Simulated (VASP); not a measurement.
## VASP 6.6.1 run: LaN

INCAR

```
PREC = Accurate
LCHARG = .FALSE.
NSW = 40
NELECT = 15
NELM = 70
MAGMOM = -1 1
ISIF = 3
IBRION = 2
ISPIN = 2
LREAL = .FALSE.
ISMEAR = -1
SIGMA = 0.02
NBANDS = 15
LASPH = .TRUE.
ENCUT = 600
EDIFFG = -5E-3
EDIFF = 1E-5
GGA = CA
LWAVE = .FALSE.
```

KPOINTS

```
KPOINTS created by Atomic Simulation Environment
0
Gamma
8 8 8
0 0 0
```

POSCAR

```
La N
 1.0000000000000000
     0.0000000000000000    2.8064594199353388    2.8064594199353388
     2.8064594199353388    0.0000000000000000    2.8064594199353388
     2.8064594199353388    2.8064594199353388    0.0000000000000000
 La  N
   1   1
Cartesian
  0.0000000000000000  0.0000000000000000 -0.0000000000000000
  1.4032297099676694  1.4032297099676694  1.4032297099676694
```

The recommended LDA PAW datasets give the neutral cell 16 valence electrons.

Command

```
mpirun -np 1 vasp_std
```

OSZICAR

```
N       E                     dE             d eps       ncg     rms          rms(c)
DAV:   1     0.128838898085E+03    0.12884E+03   -0.59662E+03  1812   0.149E+03
DAV:   2    -0.566381641500E+01   -0.13450E+03   -0.11706E+03  2208   0.214E+02
DAV:   3    -0.227155438360E+02   -0.17052E+02   -0.16320E+02  2508   0.112E+02
DAV:   4    -0.233286323845E+02   -0.61309E+00   -0.60302E+00  2832   0.179E+01
DAV:   5    -0.233805828529E+02   -0.51950E-01   -0.51937E-01  2511   0.474E+00    0.735E+00
DAV:   6    -0.225101685206E+02    0.87041E+00   -0.88718E+00  2939   0.172E+01    0.327E+00
DAV:   7    -0.224824132293E+02    0.27755E-01   -0.45113E-01  2989   0.531E+00    0.178E+00
DAV:   8    -0.224634118156E+02    0.19001E-01   -0.13938E-01  3186   0.299E+00    0.842E-01
DAV:   9    -0.224573881793E+02    0.60236E-02   -0.23682E-02  3063   0.118E+00    0.291E-01
DAV:  10    -0.224568630670E+02    0.52511E-03   -0.39885E-03  2952   0.423E-01    0.153E-01
...
DAV:   2    -0.254017060298E+02    0.13096E-03   -0.46191E-04  2678   0.224E-01    0.418E-02
DAV:   3    -0.254016640046E+02    0.42025E-04   -0.17151E-04  2946   0.142E-01    0.129E-02
DAV:   4    -0.254016638110E+02    0.19357E-06   -0.95905E-06  1491   0.249E-02
   7 F= -.25401664E+02 E0= -.25400394E+02  d E =-.265863E-03  mag=     0.1072
       N       E                     dE             d eps       ncg     rms          rms(c)
DAV:   1    -0.254017645581E+02   -0.10055E-03   -0.25998E-03  2080   0.547E-01    0.654E-02
DAV:   2    -0.254017061102E+02    0.58448E-04   -0.20243E-04  2702   0.155E-01    0.280E-02
DAV:   3    -0.254016885170E+02    0.17593E-04   -0.75401E-05  2957   0.911E-02    0.803E-03
DAV:   4    -0.254016884492E+02    0.67823E-07   -0.39178E-06   905   0.166E-02
   8 F= -.25401688E+02 E0= -.25400412E+02  d E =-.290501E-03  mag=     0.1062
```

| ionic step | ΔE (meV/atom) | volume (Å³) | largest force (eV/Å) | pressure (GPa) | electronic steps |
| --- | --- | --- | --- | --- | --- |
| 1 | 0.0 | 44.21 | 0.000 | -36.69 | 13 |
| 2 | -485.7 | 19.09 | 0.000 | 112.14 | 11 |
| 3 | -1466.6 | 27.25 | 0.000 | -4.79 | 10 |
| 4 | -1471.8 | 26.73 | 0.000 | -1.46 | 11 |
| 5 | -1472.2 | 26.44 | 0.000 | 0.52 | 7 |
| 6 | -1472.3 | 26.59 | 0.000 | -0.46 | 11 |
| 7 | -1472.4 | 26.54 | 0.000 | -0.18 | 4 |
| 8 | -1472.4 | 26.52 | 0.000 | 0.01 | 4 |

It converged. Results: relaxed cell vector lengths 3.347, 3.347, 3.347 Å; relaxed cell volume 26.52 Å³; magnetic moment of the cell 0.11 μB.

The cell is charged and sits in a uniform background. The volume moved far on the plane waves of the start cell, so a restart from CONTCAR is due.

On sound settings the LDA relaxation ends at 41.69 Å³.

The run took about 4.7 min on one core of a shared host (Intel Xeon Platinum 8488C) and held 0.22 GiB at most.
